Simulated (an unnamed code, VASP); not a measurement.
# Cross-check of SnO2 between VASP and the unnamed code

One calculation is typed for both programs; each brings its own data sets. How far apart do they land? The cell is taken from a series of runs on this material, whose earlier steps may have relaxed, scaled, displaced or heated it; both programs get it as it stands.

Program: the unnamed code. Level of theory: plane waves, with VASP 6.6.1 beside it; PBE. Results are calculated unless marked as measured.

### 1. Starting point

The cell holds 3 atoms: 1 Sn and 2 O. Its edges and angles: a = 3.132 Å, b = 3.132 Å, c = 28.700 Å, α = 90.0°, β = 90.0°, γ = 120.0°. Vacuum lies along c.

As a file:

```cif
data_structure
_symmetry_space_group_name_H-M 'P 1'
_symmetry_Int_Tables_number 1
_cell_length_a 3.1324
_cell_length_b 3.1324
_cell_length_c 28.7000
_cell_angle_alpha 90.000
_cell_angle_beta 90.000
_cell_angle_gamma 120.000
_cell_volume 243.88
loop_
_atom_site_label
_atom_site_type_symbol
_atom_site_fract_x
_atom_site_fract_y
_atom_site_fract_z
_atom_site_occupancy
Sn1 Sn 0.33333 0.66667 0.34843 1
O2 O 0.66667 0.33333 0.39121 1
O3 O 0.66667 0.33333 0.30566 1
```

### 2. The unnamed code: zone-centre phonons, PBE, pair 1

The unnamed code runs on its PAW soft_1 files.

Second derivatives magnify differences that forces hide, and they need a tight electronic threshold.

input.yaml

```yaml
crystal:
  lattice:
    - [3.1324402815, 0.0, 0.0]
    - [-1.5662201407, 2.7127728596, 0.0]
    - [0.0, 0.0, 28.7]
  atoms:
    - { symbol: Sn, position: [0.3333333333, 0.6666666667, 0.3484320557] }
    - { symbol: O, position: [0.6666666667, 0.3333333333, 0.391207754] }
    - { symbol: O, position: [0.6666666667, 0.3333333333, 0.3056563575] }
  periodic: [true, true, false]
kpoints:
  mp_grid: { grid: [12, 12, 1] }
hamiltonian:
  xc: pbe
  pseudopotentials: { kind: paw, paw: { folder: soft_1 } }
scf:
  occupations: { method: fixed }
output:
  eigenvalues: true
phonons:
  method: dfpt
```

Run with:

```console
$ dft run input.yaml --threads 4 --pin off --max-ram 16384MiB --backend cpu --events-out ev --progress --plain --runs-dir out
```

Numbers of over 12 decimals in the logs are rounded to 6 here.

Log:

```text
Warning: crystal.symmetry: narrowed to the stabiliser of the run's FFT grids — unitary ops 12 → 6. A phonons.method: dfpt run fills in the rows of the dynamical matrix that it does not solve by its symmetry operations, which is exact only for operations that map its FFT grids onto themselves: filled in by any other, the frequencies could depend on the order in which like atoms are typed, or, by more than the grids' own error, on where the crystal sits among the grids' points. Excluded: 6 operations. The run can therefore solve more perturbations, solve them on more k-points, or both, and cost more. [rest of the remark cut]
Engine: dft, aarch64-unknown-linux-gnu
Pseudopotentials: kind: paw
Pseudopotential: Sn, paw, valence charge 14, recommended cutoff 420 eV (normal), soft_1/Sn.paw
Pseudopotential: O, paw, valence charge 6, recommended cutoff 420 eV (normal), soft_1/O.paw
Functional definition: PBE
  parameter kappa = 0.804
  parameter beta = 0.066725
  exchange = pbe_x(kappa = kappa, mu = beta*pi^2/3)
  correlation = pbe_c(beta = beta)
Crystal: 3 atoms, lattice volume = 243.881 Å³
Basis set: ecut = 420 eV, 4727 PW (Γ), exchange–correlation on 48×48×384 points (8 copies of the dense FFT grid, shifted against one another)
Bands: 17, of which v1, the nominal top of the filled ones, is band 13 counted from 1 (12 counted from 0)
Symmetry: 12 space group operations
k-points: 43 of 144 (irreducible under 2 space group operations, time reversal used)
Non-local potential: Sn, projectors of the file, l = 0: 2, l = 1: 2, l = 2: 2, l = 3: 1
Non-local potential: O, projectors of the file, l = 0: 2, l = 1: 2, l = 2: 1
PAW form: soft (Blöchl's): semilocal exchange-correlation on the pseudo side does not see the compensation charge
PAW one-centre angular grid: Sn, 590 points (default); XC on 64 Gauss nodes
PAW one-centre angular grid: O, 110 points (default); XC on 64 Gauss nodes
Initial density: superposition of atomic densities (neutral atoms: chi_scale 0, normalization atom)
Initial wavefunctions: pseudopotential atomic-orbital guess
Functional: x = pbe(κ = 0.804, μ = 0.219515), c = pbe(β = 0.066725)
SCF iter   1: F=—  HF=-7160.107569 eV  |F-HF|=—  |Δ(HF+E_count)|=         —  Δρ=6.16e-2  dr2=1.13e1  ethr=3.10e-3  ⟨swp⟩=7.3  Hψ=4428  notcnv=0  defer=85
preconditioner: auto → none  [insulator: Δε(μ)=2.307 eV  Ē_g=18.483 eV  n_scr=16 (ndim 8)  ℏωp=12.1 eV  f_vac=0.800  ε∞_Penn≈1.4]
SCF iter   2: F=—  HF=-7158.617556 eV  |F-HF|=—  |Δ(HF+E_count)|=    1.49e0  Δρ=5.37e-2  dr2=5.72e0  ethr=3.10e-3  ⟨swp⟩=5.7  Hψ=2946  notcnv=0  defer=85
SCF iter   3: F=—  HF=-7157.160416 eV  |F-HF|=—  |Δ(HF+E_count)|=    1.46e0  Δρ=9.99e-3  dr2=1.17e-1  ethr=3.10e-3  ⟨swp⟩=5.2  Hψ=2559  notcnv=0  defer=83
SCF iter   4: F=—  HF=-7157.147050 eV  |F-HF|=—  |Δ(HF+E_count)|=   1.34e-2  Δρ=1.79e-3  dr2=1.17e-2  ethr=4.52e-4  ⟨swp⟩=3.7  Hψ=1904  notcnv=0  defer=85
SCF iter   5: F=—  HF=-7157.142698 eV  |F-HF|=—  |Δ(HF+E_count)|=   4.35e-3  Δρ=6.24e-4  dr2=7.36e-4  ethr=4.49e-5  ⟨swp⟩=3.7  Hψ=1628  notcnv=0  defer=86
SCF iter   6: F=—  HF=-7157.142484 eV  |F-HF|=—  |Δ(HF+E_count)|=   2.14e-4  Δρ=1.82e-4  dr2=6.14e-5  ethr=2.83e-6  ⟨swp⟩=3.6  Hψ=1838  notcnv=0  defer=86
SCF iter   7: F=—  HF=-7157.142473 eV  |F-HF|=—  |Δ(HF+E_count)|=   1.10e-5  Δρ=5.10e-5  dr2=3.68e-6  ethr=2.36e-7  ⟨swp⟩=3.0  Hψ=1638  notcnv=0  defer=86
SCF iter   8: F=—  HF=-7157.142474 eV  |F-HF|=—  |Δ(HF+E_count)|=   6.89e-7  Δρ=8.45e-6  dr2=1.07e-7  ethr=1.42e-8  ⟨swp⟩=3.2  Hψ=1706  notcnv=0  defer=84
SCF iter   9: F=—  HF=-7157.142476 eV  |F-HF|=—  |Δ(HF+E_count)|=   2.41e-6  Δρ=6.63e-7  dr2=7.67e-10  ethr=4.11e-10  ⟨swp⟩=3.6  Hψ=1501  notcnv=0  defer=82
SCF iter  10: F=-7157.142476 eV  HF=-7157.142476 eV  |F-HF|=6.37e-12  |Δ(HF+E_count)|=  9.78e-10  Δρ=1.63e-7  dr2=2.62e-11  ethr=1.00e-12  ⟨swp⟩=23.4  Hψ=9035  notcnv=0
SCF 1 converged in 10 iterations: F = -7157.142476 eV  dr2 = 2.62e-11
  greatest PAW one-centre occupation: 0.994 electrons in one spin orbital (limit 2), on the Sn atom at site 0 (counted from 0), in its partial waves of l = 2
DFPT response loops at Γ: preconditioner auto → none (the input reference at scf.mixing.eps_inf says where Resta's filter doesn't serve); β = 0.50; Broyden in place of MSR1
SCF converged after 10 iterations
Free energy (F): -7157.142476 eV
Harris-Foulkes:  -7157.142476 eV  (|F-HF|=6.37e-12)
Internal energy: -7157.142476 eV  (E = F + TS)
E sigma→0 (E₀):  -7157.142476 eV
Fermi energy:    -8.380425 eV
--- Per-component energies (eV) ---
  E_band       = -524.693719
  E_kinetic    = 502.391445
  E_local      = -45231.022424  (includes V_loc(G=0)·N_el)
  E_nonlocal   = 249.247326
  E_hartree    = 22314.019949
  E_xc         = -267.163919
  E_vxc        = -260.733504  (∫ρ·V_xc dr)
  E_paw        = -4696.551039  (= ΣΔE_a)
  E_vpaw       = -412.617960  (= ΣTr[D̂ρ^β])
  E_aug_tail   = 0.001691  (compensation charges beyond the density's cutoff)
  E_ewald      = 19971.934495
  E_smearing   = -0.000000  (= −TS)
  E_closure    = -0.000000  (closes the sum)
  Σ components = -7157.142476   (vs F -7157.142476, Δ=0.00e0)
--- Band table (eV; the first three rows and the last of 43) ---
  k-point 0: bands = [... 9 lower, -9.8262, -9.2428, -9.2428, -9.0147, -7.8575, -2.8932, -0.3486, -0.1092]
  k-point 1: bands = [... 9 lower, -9.9172, -9.5004, -9.2546, -8.9749, -7.4474, -2.5649, -0.2295, 0.0306]
  k-point 2: bands = [... 9 lower, -10.1599, -10.1079, -9.2868, -8.8727, -6.6937, -1.7553, -0.3057, 0.2248]
  k-point 42: bands = [... 9 lower, -11.5866, -11.4335, -9.9517, -8.4469, -4.5008, -3.1312, 0.8862, 1.2093]
--- Phonons (Γ-DFPT): 6 representative perturbations + reference, on 43 of 144 k-points (Σ response iterations 28) ---
  ASR residual: 3.963e-5 → 0.000e0 eV/Å²; symmetrization residual: 1.134e-5 eV/Å²
  The last average, over the group as it would stand without the narrowing to the FFT grids, took up to 1.697e-6 eV/Å² of the zone centre's force constants
  ASR residual per site (eV/Å²): 3.96e-5 3.64e-5 2.84e-5
  Γ frequencies (cm⁻¹): -115.94 -115.94 0.00 0.00 0.00 312.01 312.01 499.03 617.11
  non-analytic LO–TO correction: not included (Born effective charges unavailable; polar crystals: no LO–TO splitting at Γ)
```

The job ended after 36 s (4 threads of Arm Neoverse V1, shared host; peak memory 0.97 GiB).

In the SCF lines HF is the Harris–Foulkes energy and dr2 the Hartree energy of the density residual, in eV; the loop may stop once dr2 is under the threshold and the program's other checks hold. Hψ counts applications of the Hamiltonian.

(Part 1 of 3 ends here.)

[Lines on the potential files, build, host, timing and source positions are cut from VASP's logs without a mark.]

[Logs are printed without paths, hosts, clocks, repeated set-up lines and the standing remarks that a program may print on its own settings, such as how far it seeks lower states.]

[Hosts, paths, dates, database ids (printed as entryN), source tags and the programs' standing remarks are cut or masked in the printed files.]

[VASP runs that did not converge can be left out without a line of their own.]
